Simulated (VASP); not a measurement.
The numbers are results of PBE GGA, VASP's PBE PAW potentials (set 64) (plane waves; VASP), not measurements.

The input files of a VASP run:

File POSCAR:
```
Al2Cu
1
   -2.9338240000     2.9338240000     2.3408130000
    2.9338240000    -2.9338240000     2.3408130000
    2.9338240000     2.9338240000    -2.3408130000
Al Cu
4 2
Direct
  0.8413900000   0.6586100000   0.5000000000
  0.1586100000   0.3413900000   0.5000000000
  0.6586100000   0.1586100000   0.8172200000
  0.3413900000   0.8413900000   0.1827800000
  0.2500000000   0.2500000000   0.0000000000
  0.7500000000   0.7500000000   0.0000000000
```

**INCAR**
```
# general
SYSTEM   =  Al2Cu
PREC     =  Accurate
ENCUT    =  300
LREAL    =  .FALSE.
LASPH    =  .TRUE.

# electronic loop
EDIFF    =  1E-6
NELM     =  100
ALGO     =  Normal
LMAXMIX  =  4

# smearing
ISMEAR   =  0
SIGMA    =  0.2

# functional
GGA      =  PE

# ions
ISIF     =  2

# output
LWAVE    =  .FALSE.
LCHARG   =  .FALSE.
```

KPOINTS:
```
Automatic mesh
0
Gamma
3 3 3
0 0 0
```

POTCAR, in this order: Al Cu (PBE.64 set). Program: vasp_std.

**Question.** What will the output report for the number of irreducible k-points (NKPTS), largest plane-wave count, number of space-group operations, FFT grid (NGX, NGY, NGZ)?

**Answer.** 
```
Quantity                                      Result
--------------------------------------  ------------
number of irreducible k-points (NKPTS)             6
largest plane-wave count                         987
number of space-group operations                  16
FFT grid (NGX, NGY, NGZ)                28 × 28 × 28
```

The structure comes from a computed database's Al2Cu entry; how it stands against other phases isn't given here. The cell is a compressed one (the run gives a pressure of about 13 GPa) and was not relaxed at this level. The k-mesh is coarse (spacing up to 0.57 per Å, 2π included), so energies and forces from this run may not be converged in it; the counts above simply follow from the input. The run is one of a series of settings (KPOINTS 3×3×3 Γ-centred mesh against the base run), some of them coarse on purpose.
